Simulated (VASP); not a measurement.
Write the native input for VASP 6.6.1 that does the following.

* Task: single point
* Functional: PBE
* Dispersion: D3(BJ)
* Potentials or basis: VASP PAW PBE potentials, release 64 (Y_sv, N, F)
* Cutoff: 520 eV
* k mesh: 12 × 12 × 1
* Occupations: gaussian, width 0.1 eV
* Spin: no spin polarisation
* Dipole correction: yes
* Further INCAR settings: ALGO = Fast; EDIFF = 1e-06; NBANDS = 28

The structure of Y2NF2 lies in POSCAR:

```
Y2NF2
1.0
    3.3861746516      0.0000000000      0.0000000000
   -1.6930873258      2.9325132699      0.0000000000
    0.0000000000      0.0000000000     34.0000000000
Y N F
2 1 2
Direct
    0.3333333333      0.6666666667      0.5405184235
    0.6666666667      0.3333333333      0.4594815765
    0.0000000000      0.0000000000      0.5000000000
    0.0000000000      0.0000000000      0.5798662809
    0.0000000000      0.0000000000      0.4201337191
```

The cell was built by a generator and needn't be a form met in nature.

The input as run:

INCAR

```
PREC = Accurate ; ENCUT = 520
EDIFF = 1E-6 ; ISMEAR = 0
SIGMA = 0.1 ; LREAL = False
LASPH = True ; NELM = 100
ALGO = Fast ; ISIF = 2
LWAVE = False ; LCHARG = False
LDIPOL = True ; IDIPOL = 3
DIPOL = 0.5 0.5 0.500 ; GGA = PE
IVDW = 12 ; NBANDS = 28
```

KPOINTS

```
Automatic mesh
0
Gamma
  12 12 1
```

Potentials or basis: VASP PAW PBE potentials, release 64 (Y_sv, N, F).

Launch:

```sh
$ cat potpaw_PBE.64/Y_sv/POTCAR potpaw_PBE.64/N/POTCAR potpaw_PBE.64/F/POTCAR > POTCAR
$ mpirun -np 1 vasp_std > vasp.out
```

It gave:

```
Largest force              : 0.015 eV/Å
Band gap on the k mesh     : none (metal or under the smearing width)
Dispersion energy per atom : -0.166 eV
```

Caveat: an odd number of electrons without spin polarisation forces a metal; a magnetic or distorted state may lie lower.

It took 5.5 min on 1 thread of Intel(R) Xeon(R) Platinum 8488C (Sapphire Rapids) (shared host), peak memory 0.55 GiB.
